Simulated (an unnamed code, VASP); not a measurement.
# One calculation of Si2GeC3, two programs

File INCAR:

```
SYSTEM = Si2GeC3
  PREC = Accurate
  ENCUT = 520
  EDIFF = 1E-6
  ISMEAR = 0
  SIGMA = 0.1
  LREAL = .False.
  LASPH = .True.
  NELM = 100
  ALGO = Normal
  ISIF = 2
  LWAVE = .False.
  LCHARG = .False.
  GGA = PE
  NBANDS = 46
```

Contents of KPOINTS:

```
Automatic mesh
0
Gamma
  3 3 4
  0 0 0
```

The input POSCAR:

```
Si2GeC3
1.0
    5.1863569200     -2.9943445600      0.0000000000
    5.1863569200      2.9943445600      0.0000000000
    0.0000000000      0.0000000000      5.6741968000
Si Ge C
4 2 6
Direct
    0.1666666700      0.5000000000      0.5000000000
    0.5000000000      0.8333333300      0.5000000000
    0.5000000000      0.1666666700      0.0000000000
    0.8333333300      0.5000000000      0.0000000000
    0.8333333300      0.1666666700      0.5000000000
    0.1666666700      0.8333333300      0.0000000000
    0.1666666700      0.5000000000      0.8849999900
    0.8333333300      0.1666666700      0.8849999900
    0.5000000000      0.8333333300      0.8849999900
    0.5000000000      0.1666666700      0.3849999900
    0.1666666700      0.8333333300      0.3849999900
    0.8333333300      0.5000000000      0.3849999900
```

Input for the unnamed code:

```yaml
crystal:
  lattice:
    - [5.18635692, -2.99434456, 0.0]
    - [5.18635692, 2.99434456, 0.0]
    - [0.0, 0.0, 5.6741968]
  atoms:
    - { symbol: Si, position: [0.16666667, 0.5, 0.5] }
    - { symbol: Si, position: [0.5, 0.83333333, 0.5] }
    - { symbol: Si, position: [0.5, 0.16666667, 0.0] }
    - { symbol: Si, position: [0.83333333, 0.5, 0.0] }
    - { symbol: Ge, position: [0.83333333, 0.16666667, 0.5] }
    - { symbol: Ge, position: [0.16666667, 0.83333333, 0.0] }
    - { symbol: C, position: [0.16666667, 0.5, 0.88499999] }
    - { symbol: C, position: [0.83333333, 0.16666667, 0.88499999] }
    - { symbol: C, position: [0.5, 0.83333333, 0.88499999] }
    - { symbol: C, position: [0.5, 0.16666667, 0.38499999] }
    - { symbol: C, position: [0.16666667, 0.83333333, 0.38499999] }
    - { symbol: C, position: [0.83333333, 0.5, 0.38499999] }
basis:
  ecutwfc: 420
kpoints:
  mp_grid: { grid: [3, 3, 4] }
hamiltonian:
  xc: pbe
scf:
  occupations: { method: gaussian, width: 0.1 }
  lower_state_search: "off"
output:
  forces: true
  stress: true
  eigenvalues: true
```

Alike in both runs: task single point; functional PBE; k mesh 3 × 3 × 4; occupations gaussian, width 0.1 eV; no spin polarisation.

|  | VASP | unnamed code |
| --- | --- | --- |
| version | VASP 6.6.1 | unnamed code |
| potentials or method | VASP PAW PBE potentials, release 64 (Si, Ge_d, C) | scalar-relativistic, plane waves, PAW |
| plane-wave cutoff (eV) | 520 | 420 |
| valence electrons in the cell | 68 | 68 |

|  | VASP | unnamed code | unnamed code less VASP |
| --- | --- | --- | --- |
| gap on the k mesh at the Fermi level (eV) | 1.67 | 1.67 | -0.001 |
| least direct gap on the mesh (eV) | 1.67 | 1.67 | -0.001 |
| rms of the force components (eV/Å) | 0.458 | 0.459 | +0.0008 |

Atom by atom the forces differ by 0.002 eV/Å (rms over components). The functional is the same, so the differences come from potentials, cutoffs and numerics.

Caveats: an odd mesh through Γ misses points on the zone boundary, where band edges often lie; forces of over 1 eV/Å show positions far from the minimum, so gaps and moduli don't describe the material at rest. PBE gaps usually lie below the measured ones, often by a third to a half.

Cost of the runs:

- unnamed code: 9.3 s of wall time on 1 thread of an Arm Neoverse V1, started by `dft run input.yaml --threads 1 --pin off --max-ram 2560MiB --backend cpu --events-out ev --progress --plain --runs-dir out`.

Each time is that of a single run on a host shared with other jobs, which can slow it. A run may also have computed things that aren't shown. The unnamed code was a development build.
